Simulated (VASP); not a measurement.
Computed with PBEsol GGA, VASP's PBE PAW potentials (set 64) (plane waves; VASP).

A VASP calculation is set up with these files.

**INCAR**
```
LREAL = .False.
SIGMA = 0.05   # width (eV)
LASPH = .True.
ISIF = 2   # forces and stress, cell fixed
ENCUT = 300
EDIFF = 1E-6   # SCF stop (eV)
SYSTEM = SnTe
GGA = PS   # PBEsol
LMAXMIX = 4   # l cut-off of mixed one-centre charges
NELM = 100   # most electronic steps
LCHARG = .False.
ISMEAR = -1
LWAVE = .False.
ALGO = Normal
PREC = Accurate
```

### POSCAR
```
SnTe
1
    0.0000000000     3.1600000000     3.1600000000
    3.1600000000     0.0000000000     3.1600000000
    3.1600000000     3.1600000000     0.0000000000
Sn Te
1 1
Direct
  0.0000000000   0.0000000000   0.0000000000
  0.5000000000   0.5000000000   0.5000000000
```

**KPOINTS**
```
Automatic mesh
0
G
7 7 7
0 0 0
```

POTCAR, in this order: Sn_d Te (PBE.64 set). Program: vasp_std.

The run wrote:

**OUTCAR**
```
 ion  position               nearest neighbor table
   1  0.000  0.000  0.000-   2 3.16   2 3.16   2 3.16   2 3.16   2 3.16   2 3.16
   2  0.500  0.500  0.500-   1 3.16   1 3.16   1 3.16   1 3.16   1 3.16   1 3.16
  LATTYP: Found a face centered cubic cell.
 ALAT       =     6.3200000000
 Subroutine PRICEL returns:
 Original cell was already a primitive cell.
 Subroutine GETGRP returns: Found 48 space group operations
The static configuration has the point symmetry O_h .
The dynamic configuration has the point symmetry O_h .
 Subroutine INISYM returns: Found 48 space group operations
 Subroutine IBZKPT returns following result:
 Found     20 irreducible k-points:

 Following reciprocal coordinates:
            Coordinates               Weight
  0.000000  0.000000  0.000000      1.000000
  0.142857  0.000000  0.000000      8.000000
  0.285714  0.000000  0.000000      8.000000
  0.428571  0.000000  0.000000      8.000000
  0.142857  0.142857  0.000000      6.000000
  0.285714  0.142857  0.000000     24.000000
  0.428571  0.142857  0.000000     24.000000
 -0.428571  0.142857  0.000000     24.000000
 -0.285714  0.142857  0.000000     24.000000
 -0.142857  0.142857  0.000000     12.000000
  0.285714  0.285714  0.000000      6.000000
  0.428571  0.285714  0.000000     24.000000
 -0.428571  0.285714  0.000000     24.000000
 -0.285714  0.285714  0.000000     12.000000
  0.428571  0.428571  0.000000      6.000000
 -0.428571  0.428571  0.000000     12.000000
  0.428571  0.285714  0.142857     24.000000
 -0.428571  0.285714  0.142857     48.000000
 -0.428571  0.428571  0.142857     24.000000
 -0.285714  0.428571  0.142857     24.000000
   k-points           NKPTS =     20   k-points in BZ     NKDIM =     20   number of bands    NBANDS=     14
   number of dos      NEDOS =    301   number of ions     NIONS =      2
   total plane-waves  NPLWV =  21952
   dimension x,y,z NGX =    28 NGY =   28 NGZ =   28
   dimension x,y,z NGXF=    56 NGYF=   56 NGZF=   56
   ions per type =               1   1
   PREC   = accura    normal or accurate (medium, high low for compatibility)
   ISTART =      0    job   : 0-new  1-cont  2-samecut
   ICHARG =      2    charge: 1-file 2-atom 10-const
   ISPIN  =      1    spin polarized calculation?
   LNONCOLLINEAR =      F non collinear calculations
   LSORBIT =      F    spin-orbit coupling
   INIWAV =      1    electr: 0-lowe 1-rand  2-diag
   ENCUT  =  300.0 eV  22.05 Ry    4.70 a.u.   6.31  6.31  6.31*2*pi/ulx,y,z
   NELM   =    100;   NELMIN=  2; NELMDL= -5     # of ELM steps
   EDIFF  = 0.1E-05   stopping-criterion for ELM
   LREAL  =      F    real-space projection
   NLSPLINE    = F    spline interpolate recip. space projectors
   LMAXMIX     =    4 max onsite mixed and CHGCAR
   VOSKOWN=      0    Vosko Wilk Nusair interpolation
   EDIFFG = 0.1E-04   stopping-criterion for IOM
   NSW    =      0    number of steps for IOM
   NBLOCK =      1;   KBLOCK =      1    inner block; outer block
   IBRION =     -1    ionic relax: 0-MD 1-quasi-New 2-CG
   NFREE  =      0    steps in history (QN), initial steepest desc. (CG)
   ISIF   =      2    stress and relaxation
   ISYM   =      2    0-nonsym 1-usesym 2-fastsym
   TEIN   =    0.0    initial temperature
   TEBEG  =    0.0;   TEEND  =   0.0 temperature during run
   SMASS  =  -3.00    Nose mass-parameter (am)
   PSTRESS=    0.0 pullay stress
   NELECT =      20.0000    total number of electrons
   EFERMI =   0.00;   METHOD = LEGACY
   ISMEAR =    -1;   SIGMA  =   0.05  broadening in eV -4-tet -1-fermi 0-gaus
   IALGO  =     38    algorithm
   LDIAG  =      T    sub-space diagonalisation (order eigenvalues)
   IMIX   =      4    mixing-type and parameters
     AMIX     =   0.40;   BMIX     =  1.00
     AMIX_MAG =   1.60;   BMIX_MAG =  1.00
...
```

File OSZICAR:
```
       N       E                     dE             d eps       ncg     rms          rms(c)
DAV:   1     0.994356483993E+02    0.99436E+02   -0.72533E+03   566   0.112E+03
DAV:   2    -0.103397614355E+01   -0.10047E+03   -0.98649E+02   614   0.285E+02
DAV:   3    -0.822966427321E+01   -0.71957E+01   -0.71484E+01   728   0.819E+01
DAV:   4    -0.839151969173E+01   -0.16186E+00   -0.16183E+00   648   0.135E+01
DAV:   5    -0.839834912065E+01   -0.68294E-02   -0.68294E-02   776   0.244E+00    0.474E+00
DAV:   6    -0.834384697703E+01    0.54502E-01   -0.12806E-01   768   0.295E+00    0.299E+00
DAV:   7    -0.834153074155E+01    0.23162E-02   -0.45744E-02   664   0.141E+00    0.749E-01
DAV:   8    -0.834095438166E+01    0.57636E-03   -0.69296E-03   668   0.787E-01    0.150E-01
DAV:   9    -0.834100602078E+01   -0.51639E-04   -0.53792E-04   660   0.236E-01    0.308E-02
DAV:  10    -0.834099209690E+01    0.13924E-04   -0.62079E-05   718   0.788E-02    0.179E-02
DAV:  11    -0.834099220441E+01   -0.10751E-06   -0.29585E-05   678   0.473E-02    0.223E-02
DAV:  12    -0.834099168120E+01    0.52321E-06   -0.29963E-06   566   0.139E-02
   1 F= -.83409917E+01 E0= -.83409572E+01  d E =-.689231E-04
```

**OUTCAR**
```
------------------------ aborting loop because EDIFF is reached ----------------------------------------
  FORCE on cell =-STRESS in cart. coord.  units (eV):
  Direction    XX          YY          ZZ          XY          YZ          ZX
  --------------------------------------------------------------------------------------
  Total       -0.3822661     -0.3822661     -0.3822661      0.0000000      0.0000000      0.0000000
  in kB       -9.7047666     -9.7047666     -9.7047666      0.0000000      0.0000000      0.0000000
  external PRESSURE =      -9.7047666 kB  Pullay stress =       0.0000000 kB
  volume of cell :       63.11
      direct lattice vectors                 reciprocal lattice vectors
     0.000000000  3.160000000  3.160000000    -0.158227848  0.158227848  0.158227848
     3.160000000  0.000000000  3.160000000     0.158227848 -0.158227848  0.158227848
     3.160000000  3.160000000  0.000000000     0.158227848  0.158227848 -0.158227848
 POSITION                                       TOTAL-FORCE (eV/Angst)
 -----------------------------------------------------------------------------------
      0.00000      0.00000      0.00000         0.000000      0.000000      0.000000
      3.16000      3.16000      3.16000        -0.000000     -0.000000     -0.000000
 -----------------------------------------------------------------------------------
    total drift:                               -0.000000      0.000000      0.000000
  FREE ENERGIE OF THE ION-ELECTRON SYSTEM (eV)
  ---------------------------------------------------
  free  energy   TOTEN  =        -8.3409916812 eV

  energy  without entropy=       -8.3409227581  energy(sigma->0) =       -8.34095722
```
(Selected blocks of OUTCAR.)

### OUTCAR
```
 val. band max:        6.4057766665   @ k =   0.4286   0.0000   0.0000

 cond. band min:       7.0650140437   @ k =   0.4286   0.0000   0.0000


 Fermi energy:         6.7271666080

 k-point     1 :       0.0000    0.0000    0.0000
  band No.  band energies     occupation
      1     -15.0561      2.00000
      2     -15.0561      2.00000
      3     -15.0497      2.00000
      4     -15.0497      2.00000
      5     -15.0497      2.00000
      6      -6.0651      2.00000
      7       1.9456      2.00000
      8       4.5827      2.00000
      9       4.5827      2.00000
     10       4.5827      2.00000
     11      10.0070      0.00000
     12      10.0070      0.00000
     13      10.0070      0.00000
     14      11.4266      0.00000

 k-point     2 :       0.1429    0.0000    0.0000
  band No.  band energies     occupation
      1     -15.0571      2.00000
      2     -15.0571      2.00000
      3     -15.0497      2.00000
      4     -15.0487      2.00000
      5     -15.0487      2.00000
      6      -5.8959      2.00000
      7       1.0990      2.00000
      8       4.6129      2.00000
      9       4.6129      2.00000
     10       5.1548      2.00000
     11       9.1841      0.00000
     12       9.1841      0.00000
     13       9.2019      0.00000
     14      11.3566      0.00000

 k-point     3 :       0.2857    0.0000    0.0000
  band No.  band energies     occupation
      1     -15.0596      2.00000
      2     -15.0596      2.00000
      3     -15.0490      2.00000
      4     -15.0458      2.00000
      5     -15.0458      2.00000
      6      -5.4330      2.00000
      7      -0.3379      2.00000
      8       4.7241      2.00000
      9       4.7241      2.00000
     10       5.8724      2.00000
     11       7.9698      0.00000
     12       7.9698      0.00000
     13       8.0019      0.00000
     14      12.0259      0.00000

 k-point     4 :       0.4286    0.0000    0.0000
  band No.  band energies     occupation
...
```

At this cut-off the stress carries a Pulay error, which pulls relaxed volumes low. Unless said otherwise, spin-orbit coupling is left out, though it shifts the bands of the heavy elements here. The band edges in the log are those of the mesh points only: the 7 7 7 Γ-centred mesh misses L (0.5, 0, 0), at or near which SnTe has its narrow gap, so the gap read from them is too wide for this level.

The structure is a typed SnTe crystal (Fm-3m). The cell was not relaxed at this level.
